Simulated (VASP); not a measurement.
# Li (Im-3m) in VASP: a series of runs

One crystal, Li, is run at these levels: PBE; tasks: single point.

Program: VASP 6.6.1. These are calculated values, not measurements. Logs are shortened: lines on timing, memory, paths and dates and some standing lists are left out, and cuts for length are marked.

### Step 1. Starting point

Symmetry: Im-3m, No. 229, cubic system. The conventional cell has a = 3.431 Å, b = 3.431 Å, c = 3.431 Å, α = 90.00°, β = 90.00°, γ = 90.00°. Around Li (site symmetry m-3m) lie 8 Li at 2.97 Å.

### Step 2. Single point, PBE

INCAR

```
ALGO     = Normal         # electronic algorithm
EDIFF    = 1E-7           # SCF threshold, eV
ENCUT    = 520            # plane-wave cutoff, eV
GGA      = PE             # functional
ISIF     = 2              # what is computed and relaxed
ISMEAR   = 0              # smearing method
LASPH    = T              # aspherical terms in the spheres
LCHARG   = F              # write CHGCAR
LREAL    = F              # projectors in reciprocal space
LWAVE    = F              # write WAVECAR
NBANDS   = 8              # bands
NELM     = 80             # most SCF steps
PREC     = Accurate       # precision mode
SIGMA    = 0.1            # smearing width, eV
```

KPOINTS

```
k-points
0
Gamma
  13 13 13
```

POSCAR

```
Li
1.0
   -1.7154150880      1.7154150880      1.7154150880
    1.7154150880     -1.7154150880      1.7154150880
    1.7154150880      1.7154150880     -1.7154150880
Li
1
Direct
    0.0000000000      0.0000000000      0.0000000000
```

Potentials or basis: VASP PAW PBE potentials, release 64 (Li_sv).

Launch:

```sh
cat potpaw_PBE.64/Li_sv/POTCAR > POTCAR
mpirun -np 1 vasp_std > vasp.out
```

OUTCAR:

```text
EDIFF = 1E-7
   ENCUT = 520
   GGA = PE
   ISIF = 2
   ISMEAR = 0
   LASPH = T
   LREAL = F
   NELM = 80
   PREC = Accurate

 ion  position               nearest neighbor table
   1  0.000  0.000  0.000-

  LATTYP: Found a body centered cubic cell.
 ALAT       =     3.4308301760

  Lattice vectors:

 A1 = (  -1.7154150880,   1.7154150880,   1.7154150880)
 A2 = (   1.7154150880,  -1.7154150880,   1.7154150880)
 A3 = (   1.7154150880,   1.7154150880,  -1.7154150880)

Analysis of symmetry for initial positions (statically):
=====================================================================
 Subroutine PRICEL returns:
 Original cell was already a primitive cell.

 Routine SETGRP: Setting up the symmetry group for a
 body centered cubic supercell.

 Subroutine GETGRP returns: Found 48 space group operations
 (whereof 48 operations were pure point group operations)
 out of a pool of 48 trial point group operations.

The static configuration has the point symmetry O_h .

Analysis of symmetry for dynamics (positions and initial velocities):
=====================================================================
 Subroutine PRICEL returns:
 Original cell was already a primitive cell.

 Routine SETGRP: Setting up the symmetry group for a
 body centered cubic supercell.

 Subroutine GETGRP returns: Found 48 space group operations
 (whereof 48 operations were pure point group operations)
 out of a pool of 48 trial point group operations.

The dynamic configuration has the point symmetry O_h .

 Subroutine INISYM returns: Found 48 space group operations
 (whereof 48 operations are pure point group operations),
 and found     1 'primitive' translations

----------------------------------------------------------------------------------------

                                     Primitive cell

  volume of cell :      20.1915

  direct lattice vectors                    reciprocal lattice vectors
    -1.715415088  1.715415088  1.715415088     0.000000000  0.291474643  0.291474643
     1.715415088 -1.715415088  1.715415088     0.291474643  0.000000000  0.291474643
     1.715415088  1.715415088 -1.715415088     0.291474643  0.291474643  0.000000000

  length of vectors
     2.971186088  2.971186088  2.971186088     0.412207393  0.412207393  0.412207393

  position of ions in fractional coordinates (direct lattice)
     0.000000000  0.000000000  0.000000000

  ion indices of the primitive-cell ions
   primitive index   ion index
                 1           1

----------------------------------------------------------------------------------------

 KPOINTS: k-points

Automatic generation of k-mesh.
 Grid dimensions read from file:
 generate k-points for:   13   13   13

 Generating k-lattice:

  Cartesian coordinates                     Fractional coordinates (reciprocal lattice)
     0.000000000  0.022421126  0.022421126     0.076923077  0.000000000  0.000000000
     0.022421126  0.000000000  0.022421126     0.000000000  0.076923077  0.000000000
     0.022421126  0.022421126  0.000000000     0.000000000  0.000000000  0.076923077

  Length of vectors
     0.031708261  0.031708261  0.031708261

  Shift w.r.t. Gamma in fractional coordinates (k-lattice)
     0.000000000  0.000000000  0.000000000

 Subroutine IBZKPT returns following result:
 ===========================================

 Found     84 irreducible k-points:

 Following reciprocal coordinates:
            Coordinates               Weight
  0.000000  0.000000  0.000000      1.000000
  0.076923  0.000000  0.000000     12.000000
  0.153846  0.000000  0.000000     12.000000
  0.230769  0.000000  0.000000     12.000000
  0.307692  0.000000  0.000000     12.000000
  0.384615  0.000000  0.000000     12.000000
[... 16 lines left out ...]
  0.153846  0.076923  0.076923     24.000000
  0.230769  0.076923  0.076923     24.000000
 [... further k-points ...]
   k-points           NKPTS =     84   k-points in BZ     NKDIM =     84   number of bands    NBANDS=      8
   number of dos      NEDOS =    301   number of ions     NIONS =      1
   total plane-waves  NPLWV =  13824
   dimension x,y,z NGX =    24 NGY =   24 NGZ =   24
   dimension x,y,z NGXF=    48 NGYF=   48 NGZF=   48
   ions per type =               1
   NGX,Y,Z   is equivalent  to a cutoff of  13.43, 13.43, 13.43 a.u.
   NGXF,Y,Z  is equivalent  to a cutoff of  26.86, 26.86, 26.86 a.u.
 SYSTEM =  unknown system
   PREC   = accura    normal or accurate (medium, high low for compatibility)
   ISTART =      0    job   : 0-new  1-cont  2-samecut
   ICHARG =      2    charge: 1-file 2-atom 10-const
   ISPIN  =      1    spin polarized calculation?
   LNONCOLLINEAR =      F non collinear calculations
   LSORBIT =      F    spin-orbit coupling
   LASPH  =      T    aspherical Exc in radial PAW
   ENCUT  =  520.0 eV  38.22 Ry    6.18 a.u.   5.52  5.52  5.52*2*pi/ulx,y,z
   NELM   =     80;   NELMIN=  2; NELMDL= -5     # of ELM steps
   EDIFF  = 0.1E-06   stopping-criterion for ELM
   LREAL  =      F    real-space projection
   EDIFFG = 0.1E-05   stopping-criterion for IOM
   NSW    =      0    number of steps for IOM
   IBRION =     -1    ionic relax: 0-MD 1-quasi-New 2-CG
   NFREE  =      0    steps in history (QN), initial steepest desc. (CG)
   ISIF   =      2    stress and relaxation
   ISYM   =      2    0-nonsym 1-usesym 2-fastsym
   POTIM  = 0.5000    time-step for ionic-motion
   TEBEG  =    0.0;   TEEND  =   0.0 temperature during run
   PSTRESS=    0.0 pullay stress
   NELECT =       3.0000    total number of electrons
   NUPDOWN=      -1.0000    fix difference up-down
   EMIN   =  10.00;   EMAX   =-10.00  energy-range for DOS
   EFERMI =   0.00;   METHOD = LEGACY
   ISMEAR =     0;   SIGMA  =   0.10  broadening in eV -4-tet -1-fermi 0-gaus
   EFERMI_NEDOS =   21; number of points for ismear=-14 and -15
   IALGO  =     38    algorithm
   IMIX   =      4    mixing-type and parameters
     AMIX     =   0.40;   BMIX     =  1.00
     AMIX_MAG =   1.60;   BMIX_MAG =  1.00
  volume/ion in A,a.u.               =      20.19       136.26
  Fermi-wavevector in a.u.,A,eV,Ry     =   0.867080  1.638544 10.229246  0.751828
  Thomas-Fermi vector in A             =   1.985563
   LORBIT       =      0    0 simple, 1 ext, 2 COOP (PROOUT), +10 PAW based schemes
   GGA     = PE    functional components
   LHFCALC =     F    Hartree Fock is set to
   AEXX    =    0.0000 exact exchange contribution
   IVDW    =     0    specifies the selected vdW correction
   LEPSILON=     F    determine dielectric tensor
   LRPA    =     F    only Hartree local field effects (RPA)
 non-spin polarized calculation
 Gauss-broadening in eV      SIGMA  =   0.10
  energy-cutoff  :      520.00
  volume of cell :       20.19
 maximum number of plane-waves:       559
 NGX is ok and might be reduce to    24
   NGX = 11   NGY = 11   NGZ = 11

 number of electron       3.0000001 magnetization

 Free energy of the ion-electron system (eV)
  ---------------------------------------------------
  ext. energy  EPLUGINS =         0.00000000
  ---------------------------------------------------
  free energy    TOTEN  =        -1.90669058 eV

  energy without entropy =       -1.90455013  energy(sigma->0) =       -1.90562035

 E-fermi :   0.6939     XC(G=0):  -7.0536

 val. band max:        0.6588310813   @ k =  -0.3846   0.4615   0.0769
 cond. band min:       0.7054581690   @ k =   0.4615   0.0000   0.0000
 fundamental gap:      0.0466270876
 Fermi energy:         0.6938977705

 k-point     1 :       0.0000    0.0000    0.0000
  band No.  band energies     occupation
      1     -45.8868      2.00000
      2      -2.9293      2.00000
      3      15.2819      0.00000
      4      15.2819      0.00000
      5      15.2819      0.00000
      6      20.0612      0.00000
      7      20.0612      0.00000
      8      20.0612      0.00000

 k-point     2 :       0.0769    0.0000    0.0000
  band No.  band energies     occupation
      1     -45.8856      2.00000
      2      -2.8171      2.00000
      3      14.5144      0.00000
      4      14.7370      0.00000
      5      15.0855      0.00000
      6      18.5817      0.00000
      7      18.7927      0.00000
      8      20.1621      0.00000

 k-point     3 :       0.1538    0.0000    0.0000
  band No.  band energies     occupation
      1     -45.8826      2.00000
      2      -2.4805      2.00000
      3      12.4305      0.00000
      4      13.6937      0.00000
      5      14.5516      0.00000
      6      17.3317      0.00000
      7      17.6345      0.00000
      8      19.8712      0.00000

 k-point     4 :       0.2308    0.0000    0.0000
  band No.  band energies     occupation
      1     -45.8781      2.00000
      2      -1.9199      2.00000
      3       9.9612      0.00000
      4      12.6901      0.00000
      5      13.8685      0.00000
      6      16.1391      0.00000
      7      17.3944      0.00000
      8      20.1998      0.00000

 k-point     5 :       0.3077    0.0000    0.0000
  band No.  band energies     occupation
      1     -45.8734      2.00000
      2      -1.1436      2.00000
      3       7.6221      0.00000
      4      11.8885      0.00000
      5      13.2375      0.00000
      6      15.2398      0.00000
      7      17.4519      0.00000
      8      20.9750      0.00000

 k-point     6 :       0.3846    0.0000    0.0000
  band No.  band energies     occupation
      1     -45.8695      2.00000
      2      -0.1941      2.00000
      3       5.5960      0.00000
      4      11.3396      0.00000
      5      12.7752      0.00000
      6      14.6390      0.00000
      7      17.6338      0.00000
      8      22.0415      0.00000

 k-point     7 :       0.4615    0.0000    0.0000
  band No.  band energies     occupation
      1     -45.8673      2.00000
      2       0.7055      0.87013
      3       4.1505      0.00000
      4      11.0619      0.00000
      5      12.5341      0.00000
      6      14.3383      0.00000
      7      17.7873      0.00000
      8      23.0860      0.00000
[... 133 lines left out ...]
 k-point    20 :       0.3846    0.2308   -0.0000
  band No.  band energies     occupation
      1     -45.8652      2.00000
      2       1.8838      0.00000
      3       3.8198      0.00000
      4       7.5007      0.00000
      5      11.3346      0.00000
      6      18.3577      0.00000
      7      20.0488      0.00000
      8      21.3534      0.00000

 k-point    21 :       0.3077    0.3077    0.0000
  band No.  band energies     occupation
      1     -45.8648      2.00000
      2       2.2715      0.00000
      3       3.6621      0.00000
      4       6.9074      0.00000
      5      11.2899      0.00000
      6      19.2280      0.00000
      7      19.8896      0.00000
      8      20.8842      0.00000

 k-point    22 :       0.0769    0.0769    0.0769
  band No.  band energies     occupation
      1     -45.8807      2.00000
      2      -2.2562      2.00000
      3      12.4901      0.00000
      4      12.4901      0.00000
      5      12.6478      0.00000
      6      18.0809      0.00000
      7      18.0809      0.00000
      8      21.4520      0.00000

 k-point    23 :       0.1538    0.0769    0.0769
  band No.  band energies     occupation
      1     -45.8767      2.00000
      2      -1.6948      2.00000
      3      10.0406      0.00000
      4      11.4734      0.00000
      5      11.8224      0.00000
      6      18.1859      0.00000
      7      18.3841      0.00000
      8      21.2978      0.00000

 k-point    24 :       0.2308    0.0769    0.0769
  band No.  band energies     occupation
      1     -45.8724      2.00000
      2      -0.9142      2.00000
      3       7.7053      0.00000
      4      10.6637      0.00000
      5      11.1771      0.00000
      6      17.9790      0.00000
      7      18.6078      0.00000
      8      21.6269      0.00000

 [... further k-points ...]
[... 5 lines left out ...]
  --------------------------------------------------------------------------------------
  -------------------------------------------------------------------------------------
  Total       -0.0067400     -0.0067400     -0.0067400      0.0000000      0.0000000     -0.0000000
  in kB       -0.5348133     -0.5348133     -0.5348133      0.0000000      0.0000000     -0.0000000
  external PRESSURE =      -0.5348133 kB  Pullay stress =       0.0000000 kB

 VOLUME and BASIS-vectors are now :
 -----------------------------------------------------------------------------
  energy-cutoff  :      520.00
  volume of cell :       20.19
      direct lattice vectors                 reciprocal lattice vectors
    -1.715415088  1.715415088  1.715415088     0.000000000  0.291474643  0.291474643
     1.715415088 -1.715415088  1.715415088     0.291474643  0.000000000  0.291474643
     1.715415088  1.715415088 -1.715415088     0.291474643  0.291474643  0.000000000

 POSITION                                       TOTAL-FORCE (eV/Angst)
 -----------------------------------------------------------------------------------
      0.00000      0.00000      0.00000         0.000000      0.000000      0.000000
 -----------------------------------------------------------------------------------
    total drift:                               -0.000000      0.000000     -0.000000

  FREE ENERGIE OF THE ION-ELECTRON SYSTEM (eV)
  ---------------------------------------------------
  free  energy   TOTEN  =        -1.9066905823 eV

  energy  without entropy=       -1.9045501256  energy(sigma->0) =       -1.90562035
```

It took 6.2 s on 1 thread of Intel Xeon 6975P-C, shared host; peak memory 0.13 GiB.

Results:

| Property | Result |
| --- | --- |
| Free energy | -1.9067 eV |
| Band gap on the k mesh | none (metal or under the smearing width) |

Caveat: the cutoff is under 1.25 times the usual one of these potentials, so pressure, stress and relaxed cells hold a basis-set (Pulay) error.

### Step 3. Single point, PBE

INCAR

```
PREC = Accurate
ENCUT = 520
EDIFF = 1E-7
ISMEAR = 0
SIGMA = 0.2
LREAL = F
LASPH = T
NELM = 80
ALGO = Normal
ISIF = 2
LWAVE = F
LCHARG = F
GGA = PE
NBANDS = 8
```

KPOINTS

```
regular mesh
0
Gamma
  13 13 13
```

POSCAR is that of step 2.

Potentials or basis: VASP PAW PBE potentials, release 64 (Li_sv).

Launch:

```sh
cat potpaw_PBE.64/Li_sv/POTCAR > POTCAR
mpirun -np 1 vasp_std > vasp.out
```

Run time: 8.3 s. Hardware: 1 thread of Intel Xeon 6975P-C, shared host; peak memory 0.13 GiB.

The run converged. Its results:

```yaml
Free_energy: -1.9100 eV
Band_gap_on_the_k_mesh: none (metal or under the smearing width)
```

Levels at points of the mesh, in eV from the Fermi level:
| k point | band 1 | band 2 | band 3 | band 4 |
| --- | --- | --- | --- | --- |
| (0.00, 0.00, 0.00) | -46.57 | -3.61 | 14.60 | 14.60 |

Caveat: the cutoff is under 1.25 times the usual one of these potentials, so pressure, stress and relaxed cells hold a basis-set (Pulay) error.

(Part 1 of 2 ends here.)
